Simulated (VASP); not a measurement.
Input:

```
CELL_PARAMETERS angstrom
      4.04742     0.00000     0.00000
      0.00000     4.04742     0.00000
      0.00000     0.00000     4.04742
ATOMIC_POSITIONS crystal
  K  0.98942 0.01768 0.97751
  Zn 0.50052 0.47942 0.52317
  F  0.01012 0.51176 0.48916
  F  0.48572 0.99792 0.49457
  F  0.51422 0.49321 0.01559
```

Calculation: PBE GGA, VASP's PBE PAW potentials (set 64) (plane waves; VASP 6.6.1). Numerical set-up: 400 eV cut-off, 4×4×4 Γ-centred mesh, Gaussian smearing of 0.010 eV, potentials K_sv Zn F.

At this cut-off the stress carries a Pulay error, which pulls relaxed volumes low.

Task: What does the run give for the energy per atom (σ→0), pressure, largest force?

Result: 
The energy per atom (σ→0) is -390.2 kJ/mol of atoms. The pressure is -28.8 kbar and the largest force is 0.877 eV/Å.

Only differences to runs with the same potentials and settings are physical.

The structure comes from a computed database's KZnF3 entry; how it stands against other phases isn't given here. The cell was not relaxed at this level, atoms are displaced from their ideal sites.
